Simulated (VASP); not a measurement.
A convergence study with VASP on Mg$_{2}$Sn (antifluorite): one setting is varied, all else stays as given below, so the limit is that of these other settings. The cell's lengths are 1 % over those of the tabulated start and one atom is moved, so it is off equilibrium.

```yaml
crystal:
  lattice:
    - [0.00000, 3.41380, 3.41380]
    - [3.41380, 0.00000, 3.41380]
    - [3.41380, 3.41380, 0.00000]
  atoms:
    - { symbol: Mg, position: [0.25000, 0.25000, 0.25000] }
    - { symbol: Mg, position: [0.75000, 0.75000, 0.75000] }
    - { symbol: Sn, position: [0.99112, 0.00888, 0.00888] }
```

Level of theory: PBE GGA, VASP's PBE PAW potentials (set 64) (plane waves; VASP 6.6.1). The tightest run used: 1000 eV cut-off, 6×6×6 Γ-centred mesh, Gaussian smearing of 0.050 eV, potentials Mg Sn_d.

```json
[
 {"setting": "ENCUT = 150", "E (eV/atom)": "-1.1726", "pressure (GPa)": "-82.49", "plane waves": "342"},
 {"setting": "ENCUT = 200", "E (eV/atom)": "-2.4264", "pressure (GPa)": "-6.84", "plane waves": "531"},
 {"setting": "ENCUT = 250", "E (eV/atom)": "-2.4663", "pressure (GPa)": "-0.41", "plane waves": "725"}
]
```

Q: These are the cheaper rows. Estimate the results at ENCUT = 1000, and how far the last row shown lies from them.

A: 
```csv
quantity,tightest run,last row shown is off by
E (eV/atom),-2.4663,-0.0001
pressure (GPa),-0.30,-0.11
```

Left out are rungs that failed or repeat a setting and relaxations that didn't move; long series are thinned to 24 rows.

The compound is Mg2Sn in the antifluorite structure. The cell was not relaxed at this level, it is distorted from the ideal structure.
